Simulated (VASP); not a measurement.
A run of VASP 6.6.1:

The input INCAR:

```
PREC = Accurate
ENCUT = 520
EDIFF = 1E-7
ISMEAR = -1
SIGMA = 0.05
LREAL = False
LASPH = True
NELM = 100
ALGO = Normal
ISIF = 2
LWAVE = False
LCHARG = False
ISPIN = 2
MAGMOM = 3.5 3.5 0 0
LORBIT = 11
LMAXMIX = 6
GGA = PE
```

Contents of KPOINTS:

```
Automatic mesh
0
Gamma
  7 7 4
```

File POSCAR:

```
TmN
1.0
    3.2491236000      0.0000000000      0.0000000000
   -1.6245618000      2.8138235800      0.0000000000
    0.0000000000      0.0000000000      6.3419673200
Tm N
2 2
Direct
    0.0000000000      0.0000000000      0.0000000000
    0.0000000000      0.0000000000      0.5000000000
    0.6666666667      0.3333333333      0.2500000000
    0.6666666667      0.3333333333      0.7500000000
```

Potentials or basis: VASP PAW PBE potentials, release 64 (Tm, N).

Command:

```bash
$ cat potpaw_PBE.64/Tm/POTCAR potpaw_PBE.64/N/POTCAR > POTCAR
$ mpirun -np 1 vasp_std > vasp.out
```

Hardware: 1 thread of Intel(R) Xeon(R) Platinum 8375C CPU @ 2.90GHz (Ice Lake) (shared host).

How long does it take, and how much memory?

It took 8.2 min on 1 thread of Intel(R) Xeon(R) Platinum 8375C CPU @ 2.90GHz (Ice Lake) (shared host), peak memory 0.25 GiB. Counts: scf iterations 82, k points 24.
